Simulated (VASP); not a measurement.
Calculation: PBEsol GGA, VASP's PBE PAW potentials (set 64) (plane waves; VASP).

The input files of a VASP run:

**INCAR**
```
LREAL = F
LMAXMIX = 4   ! l cut-off of mixed one-centre charges
LWAVE = F
ISMEAR = -1   ! Fermi-Dirac
NELM = 100
SIGMA = 0.01   ! width (eV)
LCHARG = F
GGA = PS   ! PBEsol
SYSTEM = SiRu
EDIFF = 1E-6   ! SCF stop (eV)
ALGO = Normal   ! blocked Davidson
ISIF = 2
LASPH = T   ! aspherical one-centre terms
ENCUT = 300   ! plane-wave cut-off (eV)
PREC = Accurate
```

POSCAR:
```
SiRu
1
    4.7467400000     0.0000000000     0.0000000000
    0.0000000000     4.7467400000     0.0000000000
    0.0000000000     0.0000000000     4.7467400000
Si Ru
4 4
Direct
  0.1624200000   0.3375800000   0.6624200000
  0.3375800000   0.6624200000   0.1624200000
  0.6624200000   0.1624200000   0.3375800000
  0.8375800000   0.8375800000   0.8375800000
  0.8705900000   0.6294100000   0.3705900000
  0.6294100000   0.3705900000   0.8705900000
  0.3705900000   0.8705900000   0.6294100000
  0.1294100000   0.1294100000   0.1294100000
```

### KPOINTS
```
Regular mesh
0
gamma
  6 6 6
0 0 0
```

POTCAR, in this order: Si Ru_pv (PBE.64 set). Program: vasp_std.

Output of the run:

File OSZICAR:
```
       N       E                     dE             d eps       ncg     rms          rms(c)
DAV:   1     0.497652982878E+03    0.49765E+03   -0.31103E+04  2464   0.113E+03
DAV:   2    -0.462383137911E+02   -0.54389E+03   -0.53007E+03  2285   0.377E+02
DAV:   3    -0.721810290692E+02   -0.25943E+02   -0.25418E+02  2439   0.751E+01
DAV:   4    -0.727010132232E+02   -0.51998E+00   -0.51840E+00  2424   0.999E+00
DAV:   5    -0.727128915594E+02   -0.11878E-01   -0.11874E-01  2745   0.145E+00    0.325E+01
DAV:   6    -0.698461503063E+02    0.28667E+01   -0.24522E+01  2337   0.277E+01    0.703E+00
DAV:   7    -0.693296579021E+02    0.51649E+00   -0.34707E+00  2338   0.101E+01    0.721E+00
DAV:   8    -0.691972886564E+02    0.13237E+00   -0.46664E-01  2260   0.362E+00    0.751E-01
DAV:   9    -0.691956313918E+02    0.16573E-02   -0.18340E-02  2620   0.637E-01    0.470E-01
DAV:  10    -0.691948711476E+02    0.76024E-03   -0.26904E-03  2322   0.337E-01    0.129E-01
DAV:  11    -0.691948441083E+02    0.27039E-04   -0.28242E-04  2404   0.864E-02    0.546E-02
DAV:  12    -0.691948428154E+02    0.12930E-05   -0.17884E-05  2186   0.230E-02    0.107E-02
DAV:  13    -0.691948407297E+02    0.20857E-05   -0.24939E-06  1523   0.961E-03    0.438E-03
DAV:  14    -0.691948405370E+02    0.19268E-06   -0.28188E-07  1212   0.275E-03
   1 F= -.69194841E+02 E0= -.69194840E+02  d E =-.135516E-06
```

File OUTCAR:
```
------------------------ aborting loop because EDIFF is reached ----------------------------------------
  FORCE on cell =-STRESS in cart. coord.  units (eV):
  Direction    XX          YY          ZZ          XY          YZ          ZX
  --------------------------------------------------------------------------------------
  Total       -5.6818858     -5.6818858     -5.6818858      0.0000000      0.0000000     -0.0000000
  in kB      -85.1170868    -85.1170868    -85.1170868      0.0000000      0.0000000     -0.0000000
  external PRESSURE =     -85.1170868 kB  Pullay stress =       0.0000000 kB
  volume of cell :      106.95
      direct lattice vectors                 reciprocal lattice vectors
     4.746740000  0.000000000  0.000000000     0.210670903  0.000000000  0.000000000
     0.000000000  4.746740000  0.000000000     0.000000000  0.210670903  0.000000000
     0.000000000  0.000000000  4.746740000     0.000000000  0.000000000  0.210670903
 POSITION                                       TOTAL-FORCE (eV/Angst)
 -----------------------------------------------------------------------------------
      0.77097      1.60240      3.14434         0.032455     -0.032455      0.032455
      1.60240      3.14434      0.77097        -0.032455      0.032455      0.032455
      3.14434      0.77097      1.60240         0.032455      0.032455     -0.032455
      3.97577      3.97577      3.97577        -0.032455     -0.032455     -0.032455
      4.13246      2.98765      1.75909         0.054474     -0.054474      0.054474
      2.98765      1.75909      4.13246        -0.054474      0.054474      0.054474
      1.75909      4.13246      2.98765         0.054474      0.054474     -0.054474
      0.61428      0.61428      0.61428        -0.054474     -0.054474     -0.054474
 -----------------------------------------------------------------------------------
    total drift:                                0.000002      0.000002     -0.000000
  FREE ENERGIE OF THE ION-ELECTRON SYSTEM (eV)
  ---------------------------------------------------
  free  energy   TOTEN  =       -69.1948405370 eV

  energy  without entropy=      -69.1948404015  energy(sigma->0) =      -69.19484047
```
(Selected blocks of OUTCAR.)

File OUTCAR:
```
 val. band max:       11.7426609915   @ k =   0.1667   0.0000   0.0000

 cond. band min:      11.9976793040   @ k =  -0.1667   0.3333   0.0000


 Fermi energy:        11.8631373676

 k-point     1 :       0.0000    0.0000    0.0000
  band No.  band energies     occupation
      1     -31.0687      2.00000
      2     -31.0687      2.00000
      3     -31.0687      2.00000
      4     -30.9050      2.00000
      5     -30.8748      2.00000
      6     -30.8748      2.00000
      7     -30.8748      2.00000
      8     -30.7293      2.00000
      9     -30.7293      2.00000
     10     -30.6722      2.00000
     11     -30.6722      2.00000
     12     -30.6722      2.00000
     13      -0.5384      2.00000
     14       3.5608      2.00000
     15       3.5608      2.00000
     16       3.5608      2.00000
     17       6.4873      2.00000
     18       6.4873      2.00000
     19       6.4873      2.00000
     20       7.3171      2.00000
     21       7.3877      2.00000
     22       7.3877      2.00000
     23       7.3877      2.00000
     24       8.1706      2.00000
     25       8.1706      2.00000
     26       8.1706      2.00000
     27       8.1848      2.00000
     28       8.1848      2.00000
     29       9.4382      2.00000
     30       9.4382      2.00000
     31       9.4382      2.00000
     32      11.3071      2.00000
     33      11.3071      2.00000
     34      11.3071      2.00000
     35      11.4949      2.00000
     36      11.4949      2.00000
     37      12.7646      0.00000
     38      12.7646      0.00000
     39      12.7646      0.00000
     40      14.8493      0.00000
     41      14.8493      0.00000
     42      14.8493      0.00000
     43      16.1570      0.00000

 k-point     2 :       0.1667    0.0000    0.0000
  band No.  band energies     occupation
      1     -31.0880      2.00000
      2     -31.0728      2.00000
      3     -31.0397      2.00000
      4     -30.9140      2.00000
      5     -30.9029      2.00000
...
```

At this cut-off the stress carries a Pulay error, which pulls relaxed volumes low.

The structure comes from a computed database's SiRu entry; how it stands against other phases isn't given here. The cell was not relaxed at this level.
